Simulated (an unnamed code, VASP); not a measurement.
# Cross-check of Ru between VASP and the unnamed code, part 2 of 2

Wanted: the spread between two codes on one cell, functional and k mesh. The structure shown is the end of the unnamed-code relaxation below.

VASP 6.6.1 and the unnamed code.

So far. Step 3 (VASP: single point, PBEsol, pair 1): The run ends at a pressure of 17.56 GPa.

### 6. VASP: single point, PBEsol, pair 2 (continued)

Level of this step: PBEsol; plane waves and PAW (Ru_pv) (VASP).

Numbers of over 12 decimals in the logs are rounded to 6 here.

OUTCAR, selected parts (step 6):

```text
  Total        2.6427219      2.6427219      0.0146304     -0.0000000      0.0000000      0.0000000
  in kB      163.6738317    163.6738317      0.9061180     -0.0000000      0.0000000      0.0000000
  external PRESSURE =     109.4179271 kB  Pullay stress =       0.0000000 kB

 POSITION                                       TOTAL-FORCE (eV/Angst)
 -----------------------------------------------------------------------------------
      0.00000      1.52183      3.22450         0.000000      0.000000      0.000000
      1.31794      0.76091      1.07483         0.000000     -0.000000      0.000000
 -----------------------------------------------------------------------------------
    total drift:                               -0.000000     -0.000000      0.000000

  FREE ENERGIE OF THE ION-ELECTRON SYSTEM (eV)
  ---------------------------------------------------
  free  energy   TOTEN  =       -20.2957814204 eV

  energy  without entropy=      -20.2836815828  energy(sigma->0) =      -20.28973150

[... 1 part as in an earlier step ...]

[... 2 further parts left out ...]
[key lines of the parts left out:]
E-fermi :  13.6054
```

The run ends at a pressure of 10.94 GPa.

### 7. Differences

What differs besides the data sets and the points named for the pairs above, as far as they apply: the data sets hold 32 valence electrons in the unnamed code (on its PAW soft_1 files) and 28 in VASP. Total energies have different zeros and are not compared.

Both answers:

| quantity | unnamed code | VASP | difference |
| --- | --- | --- | --- |
| pressure (GPa) | 10.86 | 10.94 | -0.08 |

### 8. The unnamed code: relaxation, PBEsol

This run makes the geometry at which the two programs are then compared. The cell compared in this pair holds 26.26 Å³, against 25.87 Å³ for the pair before.

The structure compared here is the end of the unnamed-code relaxation.

Contents of input.yaml:

```yaml
crystal:
  lattice:
    - [2.66277528, 0.0, 0.0]
    - [-1.33138764, 2.306031037, 0.0]
    - [0.0, 0.0, 4.277409388]
  atoms:
    - { symbol: Ru, position: [0.3333333, 0.6666667, 0.75] }
    - { symbol: Ru, position: [0.6666667, 0.3333333, 0.25] }
kpoints:
  mp_grid: { grid: [18, 18, 10] }
scf:
  occupations: { method: fermi_dirac, width: 0.05 }
hamiltonian:
  xc: pbesol
  pseudopotentials: { kind: paw, paw: { folder: soft_1 }, xc_functional: pbe }
basis:
  ecutwfc: 600
output:
  forces: true
  stress: true
  write_density: true
  write_potential: true
  elf: true
  volumetric_format: npy
relax:
  f_tol: 0.005
  max_steps: 70
  cell: { stress_tol: 0.02, p_target: 0, fix: [a, b, alpha, beta, gamma] }
```

Launch:

```bash
dft run input.yaml --threads 3 --pin off --max-ram 5120MiB --backend cpu --events-out ev --progress --plain --runs-dir out
```

The program printed:

```text
[...]
Crystal: 2 atoms, lattice volume = 26.265 Å³
Basis set: ecut = 600 eV, 857 PW (Γ), exchange–correlation on 48×48×72 points (8 copies of the dense FFT grid, shifted against one another)
Bands: 20, of which v1, the nominal top of the filled ones, is band 16 counted from 1 (15 counted from 0)
Symmetry: 24 space group operations
[...]
k-points: 222 of 3240
[...]
k-point 221: bands = [... 12 lower, 21.3022, 21.3022, 22.8745, 22.8745, 25.4910, 25.4910, 32.9333, 32.9333]
--- Relaxed structure (3 steps of the walk, 3 accepted, 1 SCFs on fresh bases) ---
[...]
cell:  # Å, volume = 26.2554 Å³
    - [2.662775, 0, 0.0]
    - [-1.331388, 2.306031, 0.0]
    - [0.0, 0.0, 4.275814]
  atoms:
    - { symbol: Ru, position: [0.333333, 0.666667, 0.750000] }
    - { symbol: Ru, position: [0.666667, 0.333333, 0.250000] }
[key lines of the parts left out:]
SCF converged after 8 iterations
Free energy (F): -11633.094127 eV
Fermi energy:    24.152097 eV
P = ⅓ Tr σ = 5.0828 GPa (50.828 kbar)
```

It took 18 s on 3 threads of Intel Xeon at 2.80GHz (Skylake/Cascade Lake), shared host; peak memory 0.49 GiB.

### 9. VASP: single point, PBEsol, pair 3

The same cell, functional, mesh and smearing now go to VASP, with its own data sets.

Contents of INCAR:

```
SYSTEM = Ru
PREC = Accurate
ENCUT = 500
EDIFF = 1E-06
NELM = 120
ISMEAR = -1
SIGMA = 0.05
LREAL = .FALSE.
ALGO = Normal
GGA = PS
NBANDS = 20
LASPH = .TRUE.
LORBIT = 11
LWAVE = .FALSE.
LCHARG = .FALSE.
ISIF = 2
GGA_COMPAT = .FALSE.
KPAR = 2
```

Contents of POSCAR:

```
Ru
1.0
    2.6627752800      0.0000000000      0.0000000000
   -1.3313876400      2.3060310370      0.0000000000
    0.0000000000      0.0000000000      4.2758143793
Ru
2
Direct
    0.3333333334      0.6666666668      0.7500000000
    0.6666666668      0.3333333334      0.2500000000
```

Contents of KPOINTS:

```
Automatic mesh
0
Gamma
18 18 10
0 0 0
```

PAW data sets: Ru_pv (PBE family, release 64).

Launch:

```bash
mpirun -np 2 vasp_std
```

The program printed:

```text
[... set-up lines as in an earlier step ...]
 entering main loop
       N       E                     dE             d eps       ncg     rms          rms(c)
DAV:   1     0.280209302232E+03    0.28021E+03   -0.17339E+04  8920   0.152E+03
DAV:   2    -0.160043223841E+02   -0.29621E+03   -0.28767E+03  9116   0.455E+02
DAV:   3    -0.218578679501E+02   -0.58535E+01   -0.58097E+01 10164   0.714E+01
DAV:   4    -0.219027633479E+02   -0.44895E-01   -0.44845E-01 11340   0.592E+00
[...]
DAV:  10    -0.203351934730E+02    0.16321E-04   -0.20435E-04  9936   0.147E-01    0.280E-02
DAV:  11    -0.203351944793E+02   -0.10064E-05   -0.60985E-06 10244   0.238E-02    0.199E-03
DAV:  12    -0.203351944403E+02    0.39021E-07   -0.39514E-07  6120   0.592E-03
   1 F= -.20335194E+02 E0= -.20328686E+02  d E =-.130163E-01
```

OUTCAR, selected parts (step 9):

```text
  Total        1.2458768      1.2458768     -0.0020409     -0.0000000      0.0000000     -0.0000000
  in kB       76.0268815     76.0268815     -0.1245412     -0.0000000      0.0000000     -0.0000000
  external PRESSURE =      50.6430740 kB  Pullay stress =       0.0000000 kB

 POSITION                                       TOTAL-FORCE (eV/Angst)
 -----------------------------------------------------------------------------------
      0.00000      1.53735      3.20686         0.000000     -0.000000      0.000000
      1.33139      0.76868      1.06895        -0.000000      0.000000      0.000000
 -----------------------------------------------------------------------------------
    total drift:                               -0.000000     -0.000000      0.000000

  FREE ENERGIE OF THE ION-ELECTRON SYSTEM (eV)
  ---------------------------------------------------
  free  energy   TOTEN  =       -20.3351944403 eV

  energy  without entropy=      -20.3221781228  energy(sigma->0) =      -20.32868628

[... 1 part as in an earlier step ...]

[... 2 further parts left out ...]
[key lines of the parts left out:]
E-fermi :  13.3211
```

The run ends at a pressure of 5.06 GPa.

### 10. Differences

What differs besides the data sets and the points named for the pairs above, as far as they apply: the data sets hold 32 valence electrons in the unnamed code (on its PAW soft_1 files) and 28 in VASP. Total energies have different zeros and are not compared.

Compared:

| quantity | unnamed code | VASP | difference |
| --- | --- | --- | --- |
| pressure (GPa) | 5.08 | 5.06 | +0.02 |

### 11. Results

```json
{
 "difference in pressure (single point, PBEsol, pair 1)": "-0.10 GPa",
 "difference in pressure (single point, PBEsol, pair 2)": "-0.078 GPa",
 "difference in pressure (single point, PBEsol, pair 3)": "0.018 GPa"
}
```

What this shows: The difference in pressure is -0.10 GPa (single point, PBEsol, pair 1), within the 1 GPa picked in this series as the mark of a large difference. The data sets hold unlike numbers of valence electrons (32 in the unnamed code and 28 in VASP), so part of the differences may come from the potentials. 4 further pairs of this series are not shown here. Such differences can come from data sets, numerical settings and the points named under the comparisons, not from the functional's error against experiment.

[Lines on the potential files, build, host, timing and source positions are cut from VASP's logs without a mark.]

[Logs are printed without paths, hosts, clocks, repeated set-up lines and the standing remarks that a program may print on its own settings, such as how far it seeks lower states.]

[Hosts, paths, dates, database ids (printed as entryN), source tags and the programs' standing remarks are cut or masked in the printed files.]

[VASP runs that did not converge can be left out without a line of their own.]
